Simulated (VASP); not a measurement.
These are PBE GGA, VASP's PBE PAW potentials (set 64) (plane waves; VASP) values and carry that method's errors.

VASP ran on this input.

File KPOINTS:
```
Automatic mesh
0
Gamma
13 13 13
0 0 0
```

POSCAR:
```
FeO
3.0139930
  0.0000000000   0.7071068181   0.7071068181
  0.7071068181   0.0000000000   0.7071068181
  0.7071068181   0.7071068181   0.0000000000
Fe O
1 1
Cartesian
  0.0000000000   0.0000000000   0.0000000000
  0.7071068181   0.7071068181   0.7071068181
```

### INCAR
```
ENCUT = 400
ISPIN = 2   ! spin-polarised
SYSTEM = FeO
LMAXMIX = 4   ! l cut-off of mixed one-centre charges
EDIFF = 1E-6   ! SCF stop (eV)
LWAVE = .FALSE.
LASPH = .TRUE.
LORBIT = 11
SIGMA = 0.1   ! width (eV)
LREAL = .FALSE.
ISIF = 2   ! forces and stress, cell fixed
GGA = PE   ! PBE
PREC = Accurate
ISMEAR = -1   ! Fermi-Dirac
ALGO = Normal   ! blocked Davidson
LCHARG = .FALSE.
NELM = 100   ! most electronic steps
```

POTCAR, in this order: Fe O (PBE.64 set). Program: vasp_std. The INCAR's line for the spin-polarised start is left out here.

At this cut-off the stress carries a Pulay error, which pulls relaxed volumes low. Gaps are read on the run's mesh, which can miss a band edge. The run has a spin-polarised start. With one Fe per cell the order is ferromagnetic. Other spin orders were not tried in this run, and another may lie lower.

Q: Estimate the energy per atom (σ→0), cell moment, pressure, band gap (on the k-mesh).

A: 
```
Property                                                    Result
------------------------  ----------------------------------------
energy per atom (σ→0)                               -7.466 eV/atom
cell moment                                                3.99 μB
band gap (on the k-mesh)  none (metal, semimetal or under 0.01 eV)
pressure                                                 11.3 kbar
```

OSZICAR:
```
...
DAV:   9    -0.149516113912E+02    0.22640E-01   -0.92521E-02  6876   0.590E+00    0.139E+00
DAV:  10    -0.149542117494E+02   -0.26004E-02   -0.22762E-02  6150   0.359E+00    0.222E-01
DAV:  11    -0.149541441478E+02    0.67602E-04   -0.42766E-03  6440   0.933E-01    0.902E-02
DAV:  12    -0.149541685449E+02   -0.24397E-04   -0.13954E-04  5150   0.150E-01    0.486E-02
DAV:  13    -0.149541835476E+02   -0.15003E-04   -0.47102E-05  5667   0.928E-02    0.185E-02
DAV:  14    -0.149541846855E+02   -0.11379E-05   -0.69175E-06  5562   0.309E-02    0.873E-03
DAV:  15    -0.149541839413E+02    0.74422E-06   -0.32799E-07  2239   0.944E-03
   1 F= -.14954184E+02 E0= -.14931203E+02  d E =-.459618E-01  mag=     3.9900
```

The structure comes from a computed database's FeO entry; how it stands against other phases isn't given here. The cell was not relaxed at this level. The run is one of a series of settings (KPOINTS 13×13×13 Γ-centred mesh against the base run), some of them coarse on purpose.
